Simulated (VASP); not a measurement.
Computed with PBE GGA with D3 dispersion (Becke-Johnson damping), VASP's PBE PAW potentials (set 64) (plane waves; VASP).

Input for VASP

### INCAR
```
ISMEAR = 0   # Gaussian
ENCUT = 520   # plane-wave cut-off (eV)
LORBIT = 11   # lm-projected
LWAVE = F
ALGO = Normal   # blocked Davidson
GGA = PE
SYSTEM = AlB2
NELM = 100   # most electronic steps
LCHARG = F
LREAL = F
SIGMA = 0.05   # width (eV)
ICHARG = 11
LASPH = T
PREC = Accurate
EDIFF = 1E-7   # SCF stop (eV)
IVDW = 12   # D3, Becke-Johnson
```

POSCAR:
```
AlB2
1
    1.4899287414    -2.5806318284     0.0000000000
    1.4899287414     2.5806318284    -0.0000000000
   -0.0000000000    -0.0000000000     3.2425128061
Al B
1 2
Direct
  0.0000000000   0.0000000000   0.0000000000
  0.3333330000   0.6666670000   0.5000000000
  0.6666670000   0.3333330000   0.5000000000
```

KPOINTS:
```
k-points along high-symmetry lines
10
Line-mode
Reciprocal
  0.000000   0.000000   0.000000 ! GAMMA
  0.000000   0.500000   0.000000 ! M

  0.000000   0.500000   0.000000 ! M
 -0.333333   0.666667   0.000000 ! K

 -0.333333   0.666667   0.000000 ! K
  0.000000   0.000000   0.000000 ! GAMMA

  0.000000   0.000000   0.000000 ! GAMMA
  0.000000   0.000000   0.500000 ! A

  0.000000   0.000000   0.500000 ! A
  0.000000   0.500000   0.500000 ! L

  0.000000   0.500000   0.500000 ! L
 -0.333333   0.666667   0.500000 ! H

 -0.333333   0.666667   0.500000 ! H
  0.000000   0.000000   0.500000 ! A

  0.000000   0.500000   0.500000 ! L
  0.000000   0.500000   0.000000 ! M

 -0.333333   0.666667   0.500000 ! H
 -0.333333   0.666667   0.000000 ! K
```

POTCAR, in this order: Al B (PBE.64 set). Program: vasp_std. Read from the step before: CHGCAR.

The resulting files:

File OSZICAR:
```
       N       E                     dE             d eps       ncg     rms          rms(c)
DAV:   1     0.696898455594E+01    0.69690E+01   -0.37474E+03  1448   0.864E+02
DAV:   2    -0.157919565799E+02   -0.22761E+02   -0.21731E+02  2024   0.117E+02
DAV:   3    -0.160690077436E+02   -0.27705E+00   -0.26473E+00  1928   0.151E+01
DAV:   4    -0.160697915153E+02   -0.78377E-03   -0.78377E-03  2168   0.745E-01
DAV:   5    -0.160697948221E+02   -0.33068E-05   -0.33066E-05  2016   0.362E-02
DAV:   6    -0.160697948550E+02   -0.32863E-07   -0.34060E-07  2200   0.316E-03
   1 F= -.16994192E+02 E0= -.16993583E+02  d E =-.121972E-02
```

File OUTCAR:
```
 val. band max:        9.8708510656   @ k =  -0.3333   0.6667   0.3333

 cond. band min:       9.9184671513   @ k =   0.0000   0.1111   0.0000



 k-point     1 :       0.0000    0.0000    0.0000
  band No.  band energies     occupation
      1      -5.6655      2.00000
      2       5.0646      2.00000
      3       8.7218      2.00000
      4       8.7219      2.00000
      5       9.7262      2.00000
      6      13.7834      0.00000
      7      13.7835      0.00000
      8      17.4917      0.00000

 k-point     2 :       0.0000    0.0556    0.0000
  band No.  band energies     occupation
      1      -5.6069      2.00000
      2       5.1244      2.00000
      3       8.3742      2.00000
      4       8.5344      2.00000
      5       9.7715      1.99993
      6      13.7558      0.00000
      7      14.0857      0.00000
      8      17.5867      0.00000

 k-point     3 :       0.0000    0.1111    0.0000
  band No.  band energies     occupation
      1      -5.4310      2.00000
      2       5.3037      2.00000
      3       7.4760      2.00000
      4       8.0786      2.00000
      5       9.9185      0.84503
      6      13.6219      0.00000
      7      14.8826      0.00000
      8      17.8289      0.00000

 k-point     4 :       0.0000    0.1667    0.0000
  band No.  band energies     occupation
      1      -5.1387      2.00000
      2       5.6011      2.00000
      3       6.2878      2.00000
      4       7.5269      2.00000
      5      10.1668      0.00000
      6      13.3746      0.00000
      7      15.9907      0.00000
      8      17.9314      0.00000

 k-point     5 :       0.0000    0.2222    0.0000
  band No.  band energies     occupation
      1      -4.7309      2.00000
      2       4.9878      2.00000
      3       6.0143      2.00000
      4       6.9866      2.00000
      5      10.5053      0.00000
      6      13.0862      0.00000
      7      16.7066      0.00000
      8      17.2766      0.00000
...
```

The density is held fixed in this step, so its total energy and stress have no physical meaning.

The compound is AlB2 in the AlB2 type structure. It was relaxed first. The electron count is odd and the run is not spin-polarised, which forces a metal.
